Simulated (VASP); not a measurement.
Input:

```yaml
crystal:
  lattice:
    - [0.00000, 2.16453, 2.16453]
    - [2.16453, 0.00000, 2.16453]
    - [2.16453, 2.16453, 0.00000]
  atoms:
    - { symbol: Be, position: [0.20380, 0.20380, 0.29620] }
    - { symbol: Be, position: [0.75000, 0.75000, 0.75000] }
    - { symbol: C, position: [0.00000, 0.00000, 0.00000] }
```

The numbers are results of PBE GGA, VASP's PBE PAW potentials (set 64) (plane waves; VASP 6.6.1), not measurements. Numerical set-up: 600 eV cut-off, 8×8×8 Γ-centred mesh, Gaussian smearing of 0.050 eV, potentials Be C.

Problem. Give the force on each atom (eV/Å).

Solution. 
| atom | Fx | Fy | Fz |
|---|---|---|---|
| Be1 | 0.000 | 0.000 | 2.223 |
| Be2 | 0.000 | 0.000 | -1.189 |
| C3 | 0.000 | 0.000 | -1.034 |

Problem. Give the stress tensor in GPa (positive for a compressed cell).

Solution. 
```
 0.79  -2.66   0.00
-2.66   0.79   0.00
 0.00   0.00   9.24
```
The pressure is its mean diagonal, 3.61 GPa.

The compound is Be2C in the antifluorite structure. This cell was strained or had an atom moved on purpose.
